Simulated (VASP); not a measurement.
Nb2SnSe, 8 atoms in the cell. Symmetry: P-6m2, No. 187, hexagonal system. Conventional cell: a = 3.383 Å, b = 3.383 Å, c = 7.780 Å, α = 90.00°, β = 90.00°, γ = 120.00°. Nb (site symmetry 3m) has 3 Se at 2.62 Å and 3 Sn at 2.90 Å as nearest neighbours. Sn (site symmetry -6m2) has 6 Nb at 2.90 Å as nearest neighbours. Se (site symmetry -6m2) has 6 Nb at 2.62 Å as nearest neighbours. The cell was built by a generator and needn't be a form met in nature.

| Item | Value |
| --- | --- |
| Program | VASP 6.6.1 |
| Task | single point |
| Functional | PBE |
| Potentials or basis | VASP PAW PBE potentials, release 64 (Nb_sv, Sn_d, Se) |
| Cutoff | 520 eV |
| k mesh | 8 × 8 × 3 |
| Occupations | gaussian, width 0.15 eV |
| Spin | no spin polarisation |
| Further INCAR settings | PREC = Normal; LREAL = Auto; ALGO = Fast; EDIFF = 1e-05 |

Potentials or basis: VASP PAW PBE potentials, release 64 (Nb_sv, Sn_d, Se).

Run with:

```console
$ cat potpaw_PBE.64/Nb_sv/POTCAR potpaw_PBE.64/Sn_d/POTCAR potpaw_PBE.64/Se/POTCAR > POTCAR
$ mpirun -np 1 vasp_std > vasp.out
```

Hardware: 1 thread of Intel(R) Xeon(R) Platinum 8488C (Sapphire Rapids) (shared host).

**Question.** Estimate the wall time of this run.

**Answer.** Wall time 24 min on 1 thread of Intel(R) Xeon(R) Platinum 8488C (Sapphire Rapids), on a shared host, peak memory 0.37 GiB. Counts: scf iterations 65, k points 50.
